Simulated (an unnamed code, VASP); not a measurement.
# Cross-check of GeS2 (1T-GeS2 monolayer) between VASP and the unnamed code, part 2 of 2

Wanted: the spread between two codes on one cell, functional and k mesh. Of the first pair: The structure shown is the start of the unnamed-code relaxation below; VASP solves that cell, so the two are compared at the walk's first step.

VASP 6.6.1 and the unnamed code.

So far: The starting structure; the unnamed code: relaxation, PBE with D3(BJ); VASP: single point, PBE with D3(BJ), start cell, pair 1.

## (3) VASP: single point, PBE with D3(BJ), start cell, pair 1 (continued)

Level of this step: PBE with D3(BJ); plane waves and PAW (S, Ge_d) (VASP).

Numbers of over 12 decimals in the logs are rounded to 6 here.

From OUTCAR (step 3):

```text
ion  position               nearest neighbor table
   1  0.667  0.333  0.329-   3 2.18   3 2.18   3 2.18   2 2.68   2 2.68   2 2.68
   2  0.333  0.667  0.394-   3 2.18   3 2.18   3 2.18   1 2.68   1 2.68   1 2.68
   3  0.000  0.000  0.361-   2 2.18   1 2.18   1 2.18   2 2.18   2 2.18   1 2.18

  LATTYP: Found a hexagonal cell.
 ALAT       =     3.4500000000
 C/A-ratio  =     7.9355678261

 Subroutine GETGRP returns: Found 12 space group operations
 (whereof  6 operations were pure point group operations)

The static configuration has the point symmetry C_3v.
 The point group associated with its full space group is D_3d.

 Found     19 irreducible k-points:

   k-points           NKPTS =     19   k-points in BZ     NKDIM =     19   number of bands    NBANDS=     19

   dimension x,y,z NGX =    24 NGY =   24 NGZ =  192
   dimension x,y,z NGXF=    48 NGYF=   48 NGZF=  384

   ENCUT  =  410.0 eV  30.13 Ry    5.49 a.u.   5.70  5.70 45.20*2*pi/ulx,y,z

   NELECT =      26.0000    total number of electrons

 k-points in reciprocal lattice and weights: Automatic mesh
   0.00000000  0.00000000  0.00000000       0.007
   0.08333333  0.00000000  0.00000000       0.042
   0.16666667  0.00000000  0.00000000       0.042
   0.25000000 -0.00000000  0.00000000       0.042
   0.33333333 -0.00000000  0.00000000       0.042
   0.41666667  0.00000000  0.00000000       0.042
   0.50000000 -0.00000000  0.00000000       0.021
   0.08333333  0.08333333  0.00000000       0.042
   0.16666667  0.08333333  0.00000000       0.083
[...]
0.33333333  0.25000000  0.00000000       0.083
   0.33333333  0.33333333  0.00000000       0.014

 dipolmoment           0.000000      0.000000      0.000001 electrons x Angstroem

 average (electrostatic) potential at core
       1 -94.9642       2 -94.9642       3 -83.1953

 E-fermi :  -2.9004

 k-point     1 :       0.0000    0.0000    0.0000
  band No.  band energies     occupation
    ...
      9      -6.6863      2.00000
     10      -6.6863      2.00000
     11      -6.4327      2.00000
     12      -6.4327      2.00000
     13      -4.4501      2.00000
     14      -2.3302      0.00002
     15      -0.7190      0.00000
     16       0.8317      0.00000
     17       0.8317      0.00000
     18       1.7074      0.00000
    ...

 k-point     2 :       0.0833    0.0000    0.0000
  band No.  band energies     occupation
    ...
      9      -7.6697      2.00000
     10      -7.4822      2.00000
     11      -6.2916      2.00000
     12      -5.6615      2.00000
     13      -4.0054      2.00000
     14      -1.7378      0.00000
     15      -0.5182      0.00000
     16       0.6109      0.00000
     17       0.9144      0.00000
     18       1.8539      0.00000
    ...

 k-point     3 :       0.1667    0.0000    0.0000
  band No.  band energies     occupation
    ...
      9      -8.3115      2.00000
     10      -7.9964      2.00000
     11      -6.5708      2.00000
     12      -4.9512      2.00000
     13      -3.6497      2.00000
     14      -1.1739      0.00000
     15      -0.0744      0.00000
     16       1.2380      0.00000
     17       1.2806      0.00000
     18       1.9091      0.00000
    ...

 Edisp (eV)   -0.75078

  Total      14.87159    14.87159    11.11026     0.00000     0.00000     0.00000
  in kB      84.43101    84.43103    63.07666     0.00000     0.00000     0.00000
  external pressure =       77.31 kB  Pullay stress =        0.00 kB

  energy-cutoff  :      410.00
  volume of cell :      282.21
      direct lattice vectors                 reciprocal lattice vectors
     3.450000000  0.000000000  0.000000000     0.289855072  0.167347884  0.000000000
    -1.725000000  2.987788000  0.000000000     0.000000000  0.334695768  0.000000000
     0.000000000  0.000000000 27.377709000     0.000000000  0.000000000  0.036526066

 POSITION                                       TOTAL-FORCE (eV/Angst)
 -----------------------------------------------------------------------------------
      1.72500      0.99593      9.00000        -0.000000     -0.000000     -6.250619
      0.00000      1.99186     10.78885         0.000000      0.000000      6.250619
      0.00000      0.00000      9.89443         0.000000      0.000000      0.000000
 -----------------------------------------------------------------------------------
    total drift:                                0.000000      0.000371     -0.000567

  FREE ENERGIE OF THE ION-ELECTRON SYSTEM (eV)
  ---------------------------------------------------
  free  energy   TOTEN  =       -10.8071340002 eV

  energy  without entropy=      -10.8071337797  energy(sigma->0) =      -10.80713389

 vacuum level on the upper side and lower side of the slab         2.201         2.201

 total charge
# of ion       s       p       d       tot
------------------------------------------
    1        1.364   2.506   0.000   3.870
    2        1.364   2.506   0.000   3.870
    3        1.036   1.392  10.401  12.828
--------------------------------------------------
tot          3.764   6.404  10.401  20.568

[... 3 further parts left out ...]
```

## (4) Comparison

Known differences besides the potentials themselves: the unnamed code cuts the interaction across the vacuum, VASP repeats the sheet with a dipole correction (LDIPOL); the cutoff is 420 eV in the unnamed code and 410 eV in VASP. Total energies have different zeros and are not compared.

Forces (eV/Å; atoms numbered as in POSCAR):

```csv
atom,"unnamed code x, y, z","VASP x, y, z"
S1,"0.000, 0.000, -6.278","0.000, 0.000, -6.251"
S2,"0.000, 0.000, 6.278","0.000, 0.000, 6.251"
Ge3,"0.000, 0.000, 0.000","0.000, 0.000, 0.000"
```

The forces differ by 13 meV/Å r.m.s., which is 0.4 % of the r.m.s. force of 2.947 eV/Å (both taken over all components). Where the cell holds vacuum, a pressure given here is an average over it and none of the material.

## (5) the unnamed code: relaxation, PBE with D3(BJ)

This run makes the geometry at which the two programs are then compared.

The structure compared here is the end of the unnamed-code relaxation.

This is the run of step 2 again, met here at its other cell.

## (6) VASP: single point, PBE with D3(BJ), relaxed cell, pair 2

The same cell, functional, mesh and smearing now go to VASP, with its own data sets.

Contents of INCAR:

```
SYSTEM = GeS2
PREC = Accurate
ENCUT = 410
EDIFF = 1E-06
NELM = 120
ISMEAR = -1
SIGMA = 0.05
LREAL = .FALSE.
ALGO = Normal
GGA = PE
IVDW = 12
NBANDS = 19
LORBIT = 11
LWAVE = .FALSE.
LCHARG = .FALSE.
ISIF = 2
LDIPOL = .TRUE.
IDIPOL = 3
DIPOL = 0.5 0.5 0.361
LVHAR = .TRUE.
LASPH = .TRUE.
GGA_COMPAT = .FALSE.
EFERMI = MIDGAP
NELMDL = -8
```

Contents of POSCAR:

```
GeS2
1.0
    3.4135770012      0.0000000000      0.0000000000
   -1.7067885006      2.9562444008      0.0000000000
    0.0000000000      0.0000000000     27.3777087671
S Ge
2 1
Direct
    0.6666666667      0.3333333333      0.3103303515
    0.3333333333      0.6666666667      0.4124786516
    0.0000000000      0.0000000000      0.3614045016
```

Contents of KPOINTS:

```
Automatic mesh
0
Gamma
12 12 1
0 0 0
```

The projector-augmented-wave data sets are S and Ge_d (PBE family, release 64).

Command:

```sh
$ mpirun -np 1 vasp_std
```

What it wrote:

```text
[... set-up lines as in an earlier step ...]
 entering main loop
       N       E                     dE             d eps       ncg     rms          rms(c)
DAV:   1     0.183824372733E+03    0.18382E+03   -0.10358E+04   781   0.113E+03
DAV:   2     0.119291217883E+02   -0.17190E+03   -0.16596E+03   970   0.245E+02
DAV:   3    -0.129407320987E+02   -0.24870E+02   -0.24797E+02   998   0.110E+02
DAV:   4    -0.136455893575E+02   -0.70486E+00   -0.70376E+00  1032   0.240E+01
[...]
DAV:  22    -0.133390334554E+02   -0.47043E-05   -0.88143E-08   760   0.155E-03    0.996E-04
DAV:  23    -0.133390359537E+02   -0.24983E-05   -0.39506E-08   757   0.109E-03    0.474E-04
DAV:  24    -0.133390367962E+02   -0.84249E-06   -0.11944E-08   777   0.679E-04
   1 F= -.14042283E+02 E0= -.14042259E+02  d E =-.472083E-04
```

OUTCAR, selected parts (step 6):

```text
 Edisp (eV)   -0.70325

  Total      -0.10783    -0.10783    -0.09788     0.00000     0.00000     0.00000
  in kB      -0.62529    -0.62529    -0.56764     0.00000     0.00000     0.00000
  external pressure =       -0.61 kB  Pullay stress =        0.00 kB

 POSITION                                       TOTAL-FORCE (eV/Angst)
 -----------------------------------------------------------------------------------
      1.70679      0.98541      8.49613         0.000000     -0.000000      0.009414
     -0.00000      1.97083     11.29272        -0.000000      0.000000     -0.009414
      0.00000      0.00000      9.89443         0.000000      0.000000     -0.000000
 -----------------------------------------------------------------------------------
    total drift:                                0.000000      0.000000     -0.000370

  FREE ENERGIE OF THE ION-ELECTRON SYSTEM (eV)
  ---------------------------------------------------
  free  energy   TOTEN  =       -14.0422830629 eV

  energy  without entropy=      -14.0422358546  energy(sigma->0) =      -14.04225946

[... 1 part as in an earlier step ...]

[... 2 further parts left out ...]
[key lines of the parts left out:]
E-fermi :  -3.6946
```

## (7) Side by side

Compared:

```
              quantity  unnamed  VASP  difference
gap on the k mesh (eV)   0.726  0.726       0.000
```

The largest component of a force difference here is 9 meV/Å. A gap on the mesh is an upper bound, since the band edges may lie between its points. Where the cell holds vacuum, a pressure given here is an average over it and none of the material.

## (8) Outcome

| Property | Result |
| --- | --- |
| r.m.s. force difference (single point, PBE with D3(BJ), start cell, pair 1) | 0.44 % of the r.m.s. force |
| difference in gap on the k mesh (single point, PBE with D3(BJ), relaxed cell, pair 2) | -2.3e-4 eV |

**Reading.** The r.m.s. force difference is 0.44 % of the r.m.s. force (single point, PBE with D3(BJ), start cell, pair 1), within the 3 % picked in this series as the mark of a large difference. Such differences can come from data sets, numerical settings and the points named under the comparisons, not from the functional's error against experiment.

[Lines on the potential files, build, host, timing and source positions are cut from VASP's logs without a mark.]

[Logs are printed without paths, hosts, clocks, repeated set-up lines and the standing remarks that a program may print on its own settings, such as how far it seeks lower states.]

[Hosts, paths, dates, database ids (printed as entryN), source tags and the programs' standing remarks are cut or masked in the printed files.]

[VASP runs that did not converge can be left out without a line of their own.]
